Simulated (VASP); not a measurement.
Level of theory: rev-vdW-DF2, VASP's PBE PAW potentials (set 64) (plane waves; VASP).

VASP input:

### POSCAR
```
MoSe2
1.0
  1.6512212943  -2.8599996025   0.0000000000
  1.6512212943   2.8599996025   0.0000000000
  0.0000000000   0.0000000000  13.0033492661
Mo Se
2 4
Direct
  0.3333330000   0.6666670000   0.2500000000
  0.6666670000   0.3333330000   0.7500000000
  0.3333330000   0.6666670000   0.8790436878
  0.6666670000   0.3333330000   0.3790436878
  0.6666670000   0.3333330000   0.1209563122
  0.3333330000   0.6666670000   0.6209563122
```

**INCAR**
```
SYSTEM=MoSe2
PREC=Accurate; ENCUT=520; LREAL=F
LASPH=T
EDIFF=1E-7; NELM=100; ALGO=Normal
LMAXMIX=4
ISMEAR=-5
GGA=MK; LUSE_VDW=T; AGGAC=0.0
PARAM1=0.1234568; PARAM2=0.7114; ZAB_VDW=-1.8867
ISIF=2
LWAVE=F; LCHARG=T; LORBIT=11
NEDOS=601
LEFG=T
```

File KPOINTS:
```
K-points
0
Gamma
  9 9 2
0 0 0
```

POTCAR, in this order: Mo_sv Se (PBE.64 set). Program: vasp_std.

Problem. Predict the energy per atom (σ→0).

Solution. 
```yaml
energy per atom (σ→0): -471.8 kJ/mol-atom
```

File OSZICAR:
```
...
DAV:   9    -0.293453318823E+02   -0.29314E-02   -0.16776E-01  1984   0.192E+00    0.924E-01
DAV:  10    -0.293402982124E+02    0.50337E-02   -0.33705E-02  1872   0.101E+00    0.129E-01
DAV:  11    -0.293404805546E+02   -0.18234E-03   -0.10665E-03  1801   0.179E-01    0.569E-02
DAV:  12    -0.293404464023E+02    0.34152E-04   -0.22961E-04  1907   0.844E-02    0.117E-02
DAV:  13    -0.293404497845E+02   -0.33822E-05   -0.31178E-05  1769   0.317E-02    0.101E-02
DAV:  14    -0.293404493801E+02    0.40442E-06   -0.42004E-06  1809   0.120E-02    0.149E-03
DAV:  15    -0.293404493981E+02   -0.18010E-07   -0.38611E-07  1721   0.228E-03
   1 F= -.29340449E+02 E0= -.29340449E+02  d E =0.000000E+00
```

The compound is MoSe2 in the 2H layered structure. It was relaxed first.
